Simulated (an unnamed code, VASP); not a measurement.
**Cross-check of SnO2 between VASP and the unnamed code**

One calculation is typed for both programs; each brings its own data sets. How far apart do they land? The cell is taken from a series of runs on this material, whose earlier steps may have relaxed, scaled, displaced or heated it; both programs get it as it stands.

Main program and level: unnamed code; plane waves, with VASP 6.6.1 beside it; LDA.

## 1. Set-up

It takes space group P4_2/mnm (No. 136, tetragonal). Conventional cell: a = 4.738 Å, b = 4.738 Å, c = 3.187 Å, α = 90.00°, β = 90.00°, γ = 90.00°. O has 3 Sn at 2.05 to 2.06 Å nearest. Nearest to Sn lie 6 O at 2.05 to 2.06 Å. Farther neighbours and most contacts between anions are not listed.

Structure file:

```xyz
12
Lattice="4.7380 0.0000 0.0000 0.0000 4.7380 0.0000 0.0000 0.0000 6.3730" Properties=species:S:1:pos:R:3 pbc="T T T"
O     1.4550    1.4550    0.0000
O     1.4550    1.4550    3.1865
O     0.9140    3.8240    1.5933
O     0.9140    3.8240    4.7797
O     3.2830    3.2830    0.0000
O     3.2830    3.2830    3.1865
O     3.8240    0.9140    1.5933
O     3.8240    0.9140    4.7797
Sn    0.0000    0.0000    0.0000
Sn    0.0000    0.0000    3.1865
Sn    2.3690    2.3690    1.5933
Sn    2.3690    2.3690    4.7797
```

## 2. VASP: relaxation of cell and atoms, LDA

The relaxed volume is the usual yardstick between codes: in a stiff, nearly cubic crystal its relative difference is about their pressure difference at one cell divided by the bulk modulus.

Lines of VASP's logs that name or quote its potential files are left out.

INCAR reads:

```
SYSTEM = SnO2
PREC = Accurate
ENCUT = 600
EDIFF = 1E-07
NELM = 120
ISMEAR = 0
SIGMA = 0.02
LREAL = .FALSE.
ALGO = Normal
GGA = PW92
NBANDS = 64
LORBIT = 11
LWAVE = .FALSE.
LCHARG = .FALSE.
ISIF = 3
IBRION = 2
NSW = 80
EDIFFG = -0.005
LASPH = .TRUE.
GGA_COMPAT = .FALSE.
NELMIN = 4
EFERMI = MIDGAP
KPAR = 2
```

POSCAR reads:

```
SnO2
1.0
    4.7380000000      0.0000000000      0.0000000000
    0.0000000000      4.7380000000      0.0000000000
    0.0000000000      0.0000000000      6.3730000000
O Sn
8 4
Direct
    0.3071000422      0.3071000422      0.0000000000
    0.3071000422      0.3071000422      0.5000000000
    0.1928999578      0.8071000422      0.2500000000
    0.1928999578      0.8071000422      0.7500000000
    0.6928999578      0.6928999578      0.0000000000
    0.6928999578      0.6928999578      0.5000000000
    0.8071000422      0.1928999578      0.2500000000
    0.8071000422      0.1928999578      0.7500000000
    0.0000000000      0.0000000000      0.0000000000
    0.0000000000      0.0000000000      0.5000000000
    0.5000000000      0.5000000000      0.2500000000
    0.5000000000      0.5000000000      0.7500000000
```

KPOINTS reads:

```
Automatic mesh
0
Gamma
6 6 4
0 0 0
```

Potentials, in the order of the species: O and Sn_d (LDA family, release 64).

Run with:

```sh
$ mpirun -np 2 vasp_std
```

Numbers of over 12 decimals in the logs are rounded to 6 here.

What it wrote:

```text
[banner, memory and clock lines left out]
running    2 mpi-ranks, on    1 nodes
 distrk:  each k-point on    1 cores,    2 groups
 distr:  one band on    1 cores,    1 groups

 POSCAR found type information on POSCAR O Sn
 POSCAR found :  2 types and      12 ions
|                                                                             |
|               ----> ADVICE to this user running VASP <----                  |
|                                                                             |
|     You enforced a specific xc type in the INCAR file but a different       |
|     [... a line on the potential file left out ...]
|     I HOPE YOU KNOW WHAT YOU ARE DOING!                                     |
|                                                                             |

 LDA part: xc-table for (Slater(with rela. corr.)+PW92), standard interpolation
 POSCAR, INCAR and KPOINTS ok, starting setup
 FFT: planning ... GRIDC
 FFT: planning ... GRID_SOFT
 FFT: planning ... GRID
 WAVECAR not read
 entering main loop
       N       E                     dE             d eps       ncg     rms          rms(c)
DAV:   1     0.170001533780E+04    0.17000E+04   -0.52193E+04  4400   0.281E+03
DAV:   2     0.290588788714E+03   -0.14094E+04   -0.13342E+04  3976   0.863E+02
DAV:   3    -0.640308634130E+02   -0.35462E+03   -0.34441E+03  4184   0.299E+02
DAV:   4    -0.960162574991E+02   -0.31985E+02   -0.31619E+02  4768   0.983E+01
DAV:   5    -0.969889544157E+02   -0.97270E+00   -0.96949E+00  4544   0.178E+01    0.223E+01
DAV:   6    -0.846811175610E+02    0.12308E+02   -0.41619E+01  6096   0.696E+01    0.846E+00
DAV:   7    -0.848300103188E+02   -0.14889E+00   -0.48522E+00  4336   0.902E+00    0.470E+00
DAV:   8    -0.846834880347E+02    0.14652E+00   -0.69114E-01  5656   0.583E+00    0.116E+00
DAV:   9    -0.846433902961E+02    0.40098E-01   -0.17769E-01  5768   0.445E+00    0.224E-01
DAV:  10    -0.846435525975E+02   -0.16230E-03   -0.13669E-02  5280   0.848E-01    0.853E-02
DAV:  11    -0.846435895892E+02   -0.36992E-04   -0.10538E-03  5592   0.314E-01    0.273E-02
DAV:  12    -0.846436043217E+02   -0.14732E-04   -0.12695E-04  5104   0.687E-02    0.260E-02
DAV:  13    -0.846435944207E+02    0.99010E-05   -0.39219E-05  5696   0.678E-02    0.222E-03
DAV:  14    -0.846435948629E+02   -0.44219E-06   -0.46538E-06  4272   0.104E-02    0.219E-03
DAV:  15    -0.846435948724E+02   -0.95570E-08   -0.13408E-07  2896   0.236E-03
   1 F= -.84643595E+02 E0= -.84643595E+02  d E =-.846436E+02
[...]
2 F= -.84650624E+02 E0= -.84650624E+02  d E =-.702898E-02
[...]
3 F= -.84650787E+02 E0= -.84650787E+02  d E =-.719236E-02
[...]
4 F= -.84650700E+02 E0= -.84650700E+02  d E =0.874383E-04
[...]
5 F= -.84651023E+02 E0= -.84651023E+02  d E =-.235495E-03
[...]
6 F= -.84651023E+02 E0= -.84651023E+02  d E =-.235284E-03
 curvature:  -0.23 expect dE=-0.906E-05 dE for cont linesearch -0.633E-06
 ZBRENT: accuracy reached
 trial: gam=-0.01723 g(F)=  0.121E-04 g(S)=  0.266E-04 ort = 0.553E-04 (trialstep = 0.866E+00)
 search vector abs. value=  0.372E-04
 bond charge predicted
       N       E                     dE             d eps       ncg     rms          rms(c)
DAV:   1    -0.846510792592E+02   -0.56728E-04   -0.38631E-03  3976   0.313E-01    0.394E-02
DAV:   2    -0.846510585334E+02    0.20726E-04   -0.92554E-05  5592   0.806E-02    0.234E-02
DAV:   3    -0.846510443727E+02    0.14161E-04   -0.14109E-05  5840   0.377E-02    0.220E-03
DAV:   4    -0.846510448058E+02   -0.43313E-06   -0.51855E-06  4312   0.130E-02    0.147E-03
DAV:   5    -0.846510447920E+02    0.13879E-07   -0.92038E-08  2744   0.260E-03
   7 F= -.84651045E+02 E0= -.84651045E+02  d E =-.222767E-04
 trial-energy change:   -0.000022  1 .order   -0.000022   -0.000033   -0.000012
 step:   1.3769(harm=  1.3769)  dis= 0.00027  next Energy=   -84.651049 (dE=-0.260E-04)
 reached required accuracy - stopping structural energy minimisation
```

From OUTCAR (step 2):

```text
ion  position               nearest neighbor table
   1  0.307  0.307  0.000-  11 2.05  12 2.05   9 2.06
   2  0.307  0.307  0.500-  11 2.05  12 2.05  10 2.06
   3  0.193  0.807  0.250-   9 2.05  10 2.05  11 2.06
   4  0.193  0.807  0.750-   9 2.05  10 2.05  12 2.06
   5  0.693  0.693  0.000-  11 2.05  12 2.05   9 2.06
   6  0.693  0.693  0.500-  11 2.05  12 2.05  10 2.06
   7  0.807  0.193  0.250-   9 2.05  10 2.05  11 2.06
   8  0.807  0.193  0.750-   9 2.05  10 2.05  12 2.06
   9  0.000  0.000  0.000-   3 2.05   4 2.05   7 2.05   8 2.05   1 2.06   5 2.06  10 3.19  10 3.19
                            12 3.71  11 3.71  11 3.71  12 3.71  11 3.71  12 3.71  11 3.71  12 3.71
  10  0.000  0.000  0.500-   3 2.05   4 2.05   7 2.05   8 2.05   2 2.06   6 2.06   9 3.19   9 3.19
                            12 3.71  11 3.71  11 3.71  12 3.71  11 3.71  12 3.71  11 3.71  12 3.71
  11  0.500  0.500  0.250-   1 2.05   2 2.05   5 2.05   6 2.05   3 2.06   7 2.06  12 3.19  12 3.19
                             9 3.71  10 3.71   9 3.71  10 3.71   9 3.71  10 3.71   9 3.71  10 3.71
  12  0.500  0.500  0.750-   1 2.05   2 2.05   5 2.05   6 2.05   4 2.06   8 2.06  11 3.19  11 3.19
                             9 3.71  10 3.71   9 3.71  10 3.71   9 3.71  10 3.71   9 3.71  10 3.71

  LATTYP: Found a simple tetragonal cell.
 ALAT       =     4.7380000000
 C/A-ratio  =     1.3450823132

 Subroutine GETGRP returns: Found 16 space group operations
 (whereof  8 operations were pure point group operations)

The static configuration has the point symmetry D_2h.
 The point group associated with its full space group is D_4h.

 Found     30 irreducible k-points:

   k-points           NKPTS =     30   k-points in BZ     NKDIM =     30   number of bands    NBANDS=     64

   dimension x,y,z NGX =    40 NGY =   40 NGZ =   54
   dimension x,y,z NGXF=    80 NGYF=   80 NGZF=  108

   ENCUT  =  600.0 eV  44.10 Ry    6.64 a.u.   9.46  9.46 12.73*2*pi/ulx,y,z

   NELECT =     104.0000    total number of electrons

 k-points in reciprocal lattice and weights: Automatic mesh
   0.00000000  0.00000000  0.00000000       0.007
   0.16666667  0.00000000  0.00000000       0.028
   0.33333333  0.00000000  0.00000000       0.028
   0.50000000  0.00000000  0.00000000       0.014
   0.16666667  0.16666667  0.00000000       0.028
   0.33333333  0.16666667  0.00000000       0.056
   0.50000000  0.16666667  0.00000000       0.028
   0.33333333  0.33333333  0.00000000       0.028
   0.50000000  0.33333333  0.00000000       0.028
[...]
0.50000000  0.33333333  0.50000000       0.028
   0.50000000  0.50000000  0.50000000       0.007

 average (electrostatic) potential at core
       1 -68.9680       2 -68.9680       3 -68.9680       4 -68.9680       5 -68.9680
       6 -68.9680       7 -68.9680       8 -68.9680       9 -99.1778      10 -99.1778
      11 -99.1778      12 -99.1778

 E-fermi :   6.4785

 k-point     1 :       0.0000    0.0000    0.0000
  band No.  band energies     occupation
    ...
     48       4.6157      2.00000
     49       4.6157      2.00000
     50       5.0915      2.00000
     51       5.0915      2.00000
     52       5.8973      2.00000
     53       7.0597      0.00000
     54      11.8313      0.00000
     55      11.9358      0.00000
     56      11.9358      0.00000
     57      11.9604      0.00000
    ...

 k-point     2 :       0.1667    0.0000    0.0000
  band No.  band energies     occupation
    ...
     48       4.6388      2.00000
     49       4.6463      2.00000
     50       4.6463      2.00000
     51       5.1117      2.00000
     52       5.7522      2.00000
     53       7.7581      0.00000
     54      11.6150      0.00000
     55      11.9869      0.00000
     56      11.9869      0.00000
     57      12.0790      0.00000
    ...

 k-point     3 :       0.3333    0.0000    0.0000
  band No.  band energies     occupation
    ...
     48       4.6615      2.00000
     49       4.9302      2.00000
     50       4.9302      2.00000
     51       5.1638      2.00000
     52       5.4425      2.00000
     53       9.0074      0.00000
     54      11.1256      0.00000
     55      12.1187      0.00000
     56      12.1187      0.00000
     57      12.4235      0.00000
    ...

  Total       -0.0204632     -0.0204632      0.0204210     -0.0000000      0.0000000      0.0000000
  in kB       -0.2297557     -0.2297557      0.2292825     -0.0000000      0.0000000      0.0000000
  external PRESSURE =      -0.0767430 kB  Pullay stress =       0.0000000 kB

  energy-cutoff  :      600.00
  volume of cell :      142.70
      direct lattice vectors                 reciprocal lattice vectors
     4.725823470  0.000000000  0.000000000     0.211603334  0.000000000  0.000000000
    -0.000000000  4.725823470  0.000000000    -0.000000000  0.211603334  0.000000000
     0.000000000  0.000000000  6.389437151     0.000000000  0.000000000  0.156508308

 POSITION                                       TOTAL-FORCE (eV/Angst)
 -----------------------------------------------------------------------------------
      1.44625      1.44625      6.38944         0.001115      0.001115     -0.000000
      1.44625      1.44625      3.19472         0.001115      0.001115     -0.000000
      0.91667      3.80916      1.59736        -0.001115      0.001115     -0.000000
      0.91667      3.80916      4.79208        -0.001115      0.001115     -0.000000
      3.27958      3.27958      0.00000        -0.001115     -0.001115     -0.000000
      3.27958      3.27958      3.19472        -0.001115     -0.001115      0.000000
      3.80916      0.91667      1.59736         0.001115     -0.001115      0.000000
      3.80916      0.91667      4.79208         0.001115     -0.001115     -0.000000
     -0.00000      4.72582      0.00000        -0.000000      0.000000      0.000000
     -0.00000      4.72582      3.19472        -0.000000      0.000000      0.000000
      2.36291      2.36291      1.59736        -0.000000      0.000000      0.000000
      2.36291      2.36291      4.79208        -0.000000      0.000000      0.000000
 -----------------------------------------------------------------------------------
    total drift:                                0.000000     -0.000000     -0.000000

  FREE ENERGIE OF THE ION-ELECTRON SYSTEM (eV)
  ---------------------------------------------------
  free  energy   TOTEN  =       -84.6510447920 eV

  energy  without entropy=      -84.6510447920  energy(sigma->0) =      -84.65104479

 reached required accuracy - stopping structural energy minimisation

 total charge
# of ion       s       p       d       tot
------------------------------------------
    1        1.546   3.498   0.000   5.044
    2        1.546   3.498   0.000   5.044
    3        1.546   3.498   0.000   5.044
    4        1.546   3.498   0.000   5.044
    5        1.546   3.498   0.000   5.044
    6        1.546   3.498   0.000   5.044
    7        1.546   3.498   0.000   5.044
    8        1.546   3.498   0.000   5.044
    9        0.894   1.126  10.391  12.411
   10        0.894   1.126  10.391  12.411
   11        0.894   1.126  10.391  12.411
   12        0.894   1.126  10.391  12.411
--------------------------------------------------
tot         15.944  32.489  41.564  89.997

[... 3 further parts left out ...]
```

CONTCAR:

```
SnO2
   1.00000000000000
     4.7258234696841388    0.0000000000000000    0.0000000000000000
    -0.0000000000000000    4.7258234696841388    0.0000000000000000
     0.0000000000000000    0.0000000000000000    6.3894371510075674
  O               Sn
     8     4
Direct
     0.3060303041221782    0.3060303041221782    1.0000000000000000
     0.3060303041221782    0.3060303041221782    0.5000000000000000
     0.1939696958778219    0.8060303041221780    0.2500000000000000
     0.1939696958778219    0.8060303041221780    0.7500000000000000
     0.6939696958778220    0.6939696958778220    0.0000000000000000
     0.6939696958778220    0.6939696958778220    0.5000000000000000
     0.8060303041221780    0.1939696958778219    0.2500000000000000
     0.8060303041221780    0.1939696958778219    0.7500000000000000
     0.0000000000000000    1.0000000000000000    0.0000000000000000
     0.0000000000000000    1.0000000000000000    0.5000000000000000
     0.5000000000000000    0.5000000000000000    0.2500000000000000
     0.5000000000000000    0.5000000000000000    0.7500000000000000
```

(Part 1 of 2 ends here.)

[Lines on the potential files, build, host, timing and source positions are cut from VASP's logs without a mark.]

[Logs are printed without paths, hosts, clocks, repeated set-up lines and the standing remarks that a program may print on its own settings, such as how far it seeks lower states.]

[Hosts, paths, dates, database ids (printed as entryN), source tags and the programs' standing remarks are cut or masked in the printed files.]

[VASP runs that did not converge can be left out without a line of their own.]
